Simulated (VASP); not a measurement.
# RuSN (P3m1) in VASP: reference runs

How does RuSN come out in PBE? The cell is run as given.

Program: VASP 6.6.1. These are calculated values, not measurements. Logs are shortened: lines on timing, memory, paths and dates and some standing lists are left out, and cuts for length are marked.

### Step 1. The crystal as given

Symmetry: P3m1, No. 156, trigonal system. Conventional cell: a = 3.118 Å, b = 3.118 Å, c = 4.742 Å, α = 90.00°, β = 90.00°, γ = 120.00°. Around Ru (site symmetry 3m) lie 3 N at 2.05 Å. S (site symmetry 3m) is surrounded by 3 N at 2.19 Å. N (site symmetry 3m) is surrounded by 3 Ru at 2.05 Å and 3 S at 2.19 Å.

The cell was built by a generator and needn't be a form met in nature.

### Step 2. Single point, PBE

INCAR reads:

```
PREC = Accurate
ENCUT = 520
EDIFF = 1E-7
ISMEAR = -1
SIGMA = 0.05
LREAL = False
LASPH = True
NELM = 60
ALGO = Normal
ISIF = 2
LWAVE = False
LCHARG = False
GGA = PE
NBANDS = 20
```

KPOINTS reads:

```
Automatic mesh
0
Gamma
  10 10 6
```

POSCAR reads:

```
RuSN
1.0
    3.1178301500      0.0000000000      0.0000000000
   -1.5589150700      2.7001201100      0.0000000000
    0.0000000000      0.0000000000      4.7422468500
Ru S N
1 1 1
Direct
    0.3333333300      0.6666666700      0.7740907100
    0.6666666700      0.3333333300      0.2440825600
    0.0000000000      0.0000000000      0.9818276800
```

Potentials or basis: VASP PAW PBE potentials, release 64 (Ru_pv, S, N).

The run is started by

```console
$ cat potpaw_PBE.64/Ru_pv/POTCAR potpaw_PBE.64/S/POTCAR potpaw_PBE.64/N/POTCAR > POTCAR
$ mpirun -np 1 vasp_std > vasp.out
```

OUTCAR:

```text
PREC = Accurate
   ENCUT = 520
   EDIFF = 1E-7
   ISMEAR = -1
   LREAL = False
   LASPH = True
   NELM = 60
   ISIF = 2
   GGA = PE

 ion  position               nearest neighbor table
   1  0.333  0.667  0.774-   3 2.05   3 2.05   3 2.05   2 2.86   2 2.86   2 2.86
   2  0.667  0.333  0.244-   3 2.19   3 2.19   3 2.19   1 2.86   1 2.86   1 2.86
   3  0.000  0.000  0.982-   1 2.05   1 2.05   1 2.05   2 2.19   2 2.19   2 2.19

  LATTYP: Found a hexagonal cell.
 ALAT       =     3.1178301500
 C/A-ratio  =     1.5210087214

  Lattice vectors:

 A1 = (   3.1178301500,   0.0000000000,   0.0000000000)
 A2 = (  -1.5589150700,   2.7001201100,   0.0000000000)
 A3 = (   0.0000000000,   0.0000000000,   4.7422468500)

Analysis of symmetry for initial positions (statically):
=====================================================================
 Subroutine PRICEL returns:
 Original cell was already a primitive cell.

 Routine SETGRP: Setting up the symmetry group for a
 hexagonal supercell.

 Subroutine GETGRP returns: Found  6 space group operations
 (whereof  6 operations were pure point group operations)
 out of a pool of 24 trial point group operations.

The static configuration has the point symmetry C_3v.

Analysis of symmetry for dynamics (positions and initial velocities):
=====================================================================
 Subroutine PRICEL returns:
 Original cell was already a primitive cell.

 Routine SETGRP: Setting up the symmetry group for a
 hexagonal supercell.

 Subroutine GETGRP returns: Found  6 space group operations
 (whereof  6 operations were pure point group operations)
 out of a pool of 24 trial point group operations.

The dynamic configuration has the point symmetry C_3v.

 Subroutine INISYM returns: Found  6 space group operations
 (whereof  6 operations are pure point group operations),
 and found     1 'primitive' translations

----------------------------------------------------------------------------------------

                                     Primitive cell

  volume of cell :      39.9227

  direct lattice vectors                    reciprocal lattice vectors
     3.117830150  0.000000000  0.000000000     0.320735881  0.185176947  0.000000000
    -1.558915070  2.700120110  0.000000000     0.000000000  0.370353895  0.000000000
     0.000000000  0.000000000  4.742246850     0.000000000  0.000000000  0.210870508

  length of vectors
     3.117830150  3.117830144  4.742246850     0.370353894  0.370353895  0.210870508

  position of ions in fractional coordinates (direct lattice)
     0.333333330  0.666666670  0.774090710
     0.666666670  0.333333330  0.244082560
     0.000000000  0.000000000  0.981827680

  ion indices of the primitive-cell ions
   primitive index   ion index
                 1           1
                 2           2
                 3           3

----------------------------------------------------------------------------------------

 KPOINTS: Automatic mesh

Automatic generation of k-mesh.
 Grid dimensions read from file:
 generate k-points for:   10   10    6

 Generating k-lattice:

  Cartesian coordinates                     Fractional coordinates (reciprocal lattice)
     0.032073588  0.018517695  0.000000000     0.100000000  0.000000000  0.000000000
     0.000000000  0.037035390  0.000000000     0.000000000  0.100000000  0.000000000
     0.000000000  0.000000000  0.035145085     0.000000000  0.000000000  0.166666667

  Length of vectors
     0.037035389  0.037035390  0.035145085

  Shift w.r.t. Gamma in fractional coordinates (k-lattice)
     0.000000000  0.000000000  0.000000000

 Subroutine IBZKPT returns following result:
 ===========================================

 Found     72 irreducible k-points:

 Following reciprocal coordinates:
            Coordinates               Weight
  0.000000  0.000000  0.000000      1.000000
  0.100000  0.000000  0.000000      6.000000
  0.200000  0.000000  0.000000      6.000000
  0.300000  0.000000  0.000000      6.000000
  0.400000  0.000000  0.000000      6.000000
  0.500000  0.000000  0.000000      3.000000
[... 16 lines left out ...]
  0.000000  0.400000  0.166667      6.000000
  0.500000  0.000000  0.166667      6.000000
 [... further k-points ...]
   k-points           NKPTS =     72   k-points in BZ     NKDIM =     72   number of bands    NBANDS=     20
   number of dos      NEDOS =    301   number of ions     NIONS =      3
   total plane-waves  NPLWV =  20736
   dimension x,y,z NGX =    24 NGY =   24 NGZ =   36
   dimension x,y,z NGXF=    48 NGYF=   48 NGZF=   72
   ions per type =               1   1   1
   NGX,Y,Z   is equivalent  to a cutoff of  12.80, 12.80, 12.62 a.u.
   NGXF,Y,Z  is equivalent  to a cutoff of  25.59, 25.59, 25.24 a.u.
 SYSTEM =  unknown system
   PREC   = accura    normal or accurate (medium, high low for compatibility)
   ISTART =      0    job   : 0-new  1-cont  2-samecut
   ICHARG =      2    charge: 1-file 2-atom 10-const
   ISPIN  =      1    spin polarized calculation?
   LNONCOLLINEAR =      F non collinear calculations
   LSORBIT =      F    spin-orbit coupling
   LASPH  =      T    aspherical Exc in radial PAW
   ENCUT  =  520.0 eV  38.22 Ry    6.18 a.u.   5.80  5.80  8.82*2*pi/ulx,y,z
   NELM   =     60;   NELMIN=  2; NELMDL= -5     # of ELM steps
   EDIFF  = 0.1E-06   stopping-criterion for ELM
   LREAL  =      F    real-space projection
   EDIFFG = 0.1E-05   stopping-criterion for IOM
   NSW    =      0    number of steps for IOM
   IBRION =     -1    ionic relax: 0-MD 1-quasi-New 2-CG
   NFREE  =      0    steps in history (QN), initial steepest desc. (CG)
   ISIF   =      2    stress and relaxation
   ISYM   =      2    0-nonsym 1-usesym 2-fastsym
   POTIM  = 0.5000    time-step for ionic-motion
   TEBEG  =    0.0;   TEEND  =   0.0 temperature during run
   PSTRESS=    0.0 pullay stress
   NELECT =      25.0000    total number of electrons
   NUPDOWN=      -1.0000    fix difference up-down
   EMIN   =  10.00;   EMAX   =-10.00  energy-range for DOS
   EFERMI =   0.00;   METHOD = LEGACY
   ISMEAR =    -1;   SIGMA  =   0.05  broadening in eV -4-tet -1-fermi 0-gaus
   EFERMI_NEDOS =   21; number of points for ismear=-14 and -15
   IALGO  =     38    algorithm
   IMIX   =      4    mixing-type and parameters
     AMIX     =   0.40;   BMIX     =  1.00
     AMIX_MAG =   1.60;   BMIX_MAG =  1.00
  volume/ion in A,a.u.               =      13.31        89.80
  Fermi-wavevector in a.u.,A,eV,Ry     =   1.400603  2.646755 26.690382  1.961688
  Thomas-Fermi vector in A             =   2.523547
   LORBIT       =      0    0 simple, 1 ext, 2 COOP (PROOUT), +10 PAW based schemes
   GGA     = PE    functional components
   LHFCALC =     F    Hartree Fock is set to
   AEXX    =    0.0000 exact exchange contribution
   IVDW    =     0    specifies the selected vdW correction
   LEPSILON=     F    determine dielectric tensor
   LRPA    =     F    only Hartree local field effects (RPA)
 non-spin polarized calculation
  energy-cutoff  :      520.00
  volume of cell :       39.92
 maximum number of plane-waves:      1091
 NGX is ok and might be reduce to    24
   NGX = 11   NGY = 11   NGZ = 17

 number of electron      24.9999996 magnetization

 Free energy of the ion-electron system (eV)
  ---------------------------------------------------
  ext. energy  EPLUGINS =         0.00000000
  ---------------------------------------------------
  free energy    TOTEN  =       -16.92804108 eV

  energy without entropy =      -16.89182603  energy(sigma->0) =      -16.90993355

 E-fermi :   8.4123     XC(G=0): -11.9310

 val. band max:        8.4027430810   @ k =   0.0000   0.2000   0.3333
 cond. band min:       8.4147972506   @ k =   0.3000   0.3000   0.5000
 fundamental gap:      0.0120541696
 Fermi energy:         8.4122586865

 k-point     1 :       0.0000    0.0000    0.0000
  band No.  band energies     occupation
      1     -34.3632      2.00000
      2     -34.2623      2.00000
      3     -34.2623      2.00000
      4      -9.6536      2.00000
      5      -3.7398      2.00000
      6       2.1482      2.00000
[... 12 lines left out ...]
     19      19.3127      0.00000
     20      19.3127      0.00000

 k-point     2 :       0.1000    0.0000    0.0000
  band No.  band energies     occupation
      1     -34.3606      2.00000
      2     -34.2816      2.00000
      3     -34.2669      2.00000
      4      -9.5152      2.00000
      5      -3.7502      2.00000
      6       2.2452      2.00000
[... 12 lines left out ...]
     19      18.5184      0.00000
     20      19.6375      0.00000

 k-point     3 :       0.2000    0.0000    0.0000
  band No.  band energies     occupation
      1     -34.3564      2.00000
      2     -34.3295      2.00000
      3     -34.2791      2.00000
      4      -9.1184      2.00000
      5      -3.8351      2.00000
      6       1.9304      2.00000
[... 12 lines left out ...]
     19      18.2168      0.00000
     20      19.7062      0.00000

 k-point     4 :       0.3000    0.0000    0.0000
  band No.  band energies     occupation
      1     -34.3987      2.00000
      2     -34.3406      2.00000
      3     -34.2941      2.00000
      4      -8.5279      2.00000
      5      -4.0995      2.00000
      6       1.4516      2.00000
[... 12 lines left out ...]
     19      18.1527      0.00000
     20      19.7045      0.00000

 k-point     5 :       0.4000    0.0000    0.0000
  band No.  band energies     occupation
      1     -34.4480      2.00000
      2     -34.3340      2.00000
      3     -34.3062      2.00000
      4      -7.8977      2.00000
      5      -4.5251      2.00000
      6       1.1376      2.00000
[... 12 lines left out ...]
     19      17.9427      0.00000
     20      19.7036      0.00000
[... 353 lines left out ...]
      6       1.5389      2.00000
[... 12 lines left out ...]
     19      18.3727      0.00000
     20      19.7053      0.00000

 k-point    22 :       0.4000    0.0000    0.1667
  band No.  band energies     occupation
      1     -34.4479      2.00000
      2     -34.3342      2.00000
      3     -34.3062      2.00000
      4      -7.9079      2.00000
      5      -4.4520      2.00000
      6       0.9652      2.00000
[... 12 lines left out ...]
     19      18.1012      0.00000
     20      19.7046      0.00000

 k-point    23 :       0.0000    0.4000    0.1667
  band No.  band energies     occupation
      1     -34.4479      2.00000
      2     -34.3342      2.00000
      3     -34.3062      2.00000
      4      -7.8846      2.00000
      5      -4.5631      2.00000
      6       1.2630      2.00000
[... 12 lines left out ...]
     19      17.8536      0.00000
     20      19.7034      0.00000

 k-point    24 :       0.5000    0.0000    0.1667
  band No.  band energies     occupation
      1     -34.4669      2.00000
      2     -34.3315      2.00000
      3     -34.3108      2.00000
      4      -7.5894      2.00000
      5      -4.7513      2.00000
      6       1.0658      2.00000
[... 12 lines left out ...]
     19      17.6657      0.00000
     20      19.7044      0.00000

 [... further k-points ...]
[... 5 lines left out ...]
  --------------------------------------------------------------------------------------
  -------------------------------------------------------------------------------------
  Total        0.1370843      0.1370843     -1.2343308      0.0000000     -0.0000000      0.0000000
  in kB        5.5014668      5.5014667    -49.5361715      0.0000000     -0.0000000      0.0000000
  external PRESSURE =     -12.8444127 kB  Pullay stress =       0.0000000 kB

 VOLUME and BASIS-vectors are now :
 -----------------------------------------------------------------------------
  energy-cutoff  :      520.00
  volume of cell :       39.92
      direct lattice vectors                 reciprocal lattice vectors
     3.117830150  0.000000000  0.000000000     0.320735881  0.185176947  0.000000000
    -1.558915070  2.700120110  0.000000000     0.000000000  0.370353895  0.000000000
     0.000000000  0.000000000  4.742246850     0.000000000  0.000000000  0.210870508

 POSITION                                       TOTAL-FORCE (eV/Angst)
 -----------------------------------------------------------------------------------
     -0.00000      1.80008      3.67093         0.000000     -0.000000     -2.495321
      1.55892      0.90004      1.15750        -0.000000      0.000000      4.560685
      0.00000      0.00000      4.65607        -0.000000      0.000000     -2.065364
 -----------------------------------------------------------------------------------
    total drift:                                0.000008     -0.000005     -0.000590

  FREE ENERGIE OF THE ION-ELECTRON SYSTEM (eV)
  ---------------------------------------------------
  free  energy   TOTEN  =       -16.9280410784 eV

  energy  without entropy=      -16.8918260293  energy(sigma->0) =      -16.90993355
```

It took 45 s on 1 thread of Intel Xeon Platinum 8259CL at 2.50GHz (Skylake/Cascade Lake), shared host; peak memory 0.19 GiB.

Results:

```
Free energy            : -16.9280 eV
Pressure               : -1.3 GPa
Largest force          : 4.561 eV/Å
Band gap on the k mesh : none (metal or under the smearing width)
```

Forces in eV/Å, atoms in the order of the input:
```
Ru   0.000  0.000 -2.495
S    0.000  0.000  4.561
N    0.000  0.000 -2.065
```

Stress tensor (GPa, compression positive):
```
 0.55  0.00  0.00
 0.00  0.55  0.00
 0.00  0.00 -4.95
```

Levels at points of the mesh, in eV from the Fermi level:
```tsv
k point	band 10	band 11	band 12	band 13	band 14	band 15	band 16	band 17
(0.00, 0.00, 0.00)	-1.38	-1.38	-0.01	-0.01	0.47	2.37	2.37	3.05
(0.50, 0.00, 0.00)	-1.63	-1.21	-1.09	-0.14	0.41	1.00	3.10	6.22
(0.00, 0.00, 0.50)	-1.56	-1.56	-0.43	-0.43	0.65	3.23	3.23	4.26
(0.50, 0.00, 0.50)	-1.90	-0.74	-0.49	0.05	0.30	1.45	1.92	6.08
```

Caveat: forces of over 1 eV/Å show positions far from the minimum, so gaps and moduli don't describe the material at rest.
